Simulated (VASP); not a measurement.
Consider the following.

```
CELL_PARAMETERS angstrom
      2.03849    -3.53076     0.00000
      2.03849     3.53076     0.00000
      0.00000     0.00000     5.93149
ATOMIC_POSITIONS crystal
  Te 0.00000 0.30195 0.66667
  Te 0.69805 0.69805 0.00000
  Te 0.30195 0.00000 0.33333
```

Calculation: LDA (Ceperley-Alder, Perdew-Zunger), VASP's LDA PAW potentials (set 64) (plane waves; VASP). Run with 500 eV cut-off, 6×6×4 Γ-centred mesh, Gaussian smearing of 0.050 eV, potentials Te.

Energy and stress use the plane-wave basis of the starting cell.

### Question
The ions, cell shape and volume at an external pressure of 10.0 GPa are relaxed. Which structure does the run end with?

### Answer

```
CELL_PARAMETERS angstrom
      1.94734    -3.37289     0.00000
      1.94734     3.37289     0.00000
      0.00000     0.00000     6.03904
ATOMIC_POSITIONS crystal
  Te 0.00000 0.31013 0.66667
  Te 0.68987 0.68987 0.00000
  Te 0.31013 0.00000 0.33333
```
Space group P3_121 (152), at a tolerance of 0.03 Å.

### Question
How do energy and volume change from the first to the last step?

### Answer
The energy (σ→0) changes by +88.6 meV/atom and the volume by -7.1 %, in 12 ionic steps.

```tsv
step	E(σ→0) (eV)	max force (eV/Å)	pressure (GPa)	volume (Å³)
1	-11.2771	0.025	4.91	85.38
2	-10.5183	0.348	19.54	74.69
3	-11.0722	0.113	9.93	80.87
4	-11.0667	0.116	10.04	80.78
5	-11.0560	0.090	10.04	80.42
6	-11.0079	0.064	10.12	79.30
7	-11.0030	0.061	10.12	79.22
8	-11.0052	0.062	10.13	79.25
9	-11.0268	0.036	9.63	79.59
10	-11.0232	0.040	9.73	79.53
11	-11.0204	0.034	9.79	79.48
12	-11.0114	0.019	9.97	79.33
```

The compound is Te in the trig structure. This run relaxes it under an external pressure of 10 GPa. Symmetry was kept, so distortions that lower it aren't found. The k-mesh is coarse (spacing up to 0.31 per Å, 2π included), so the numbers may not be converged in it.
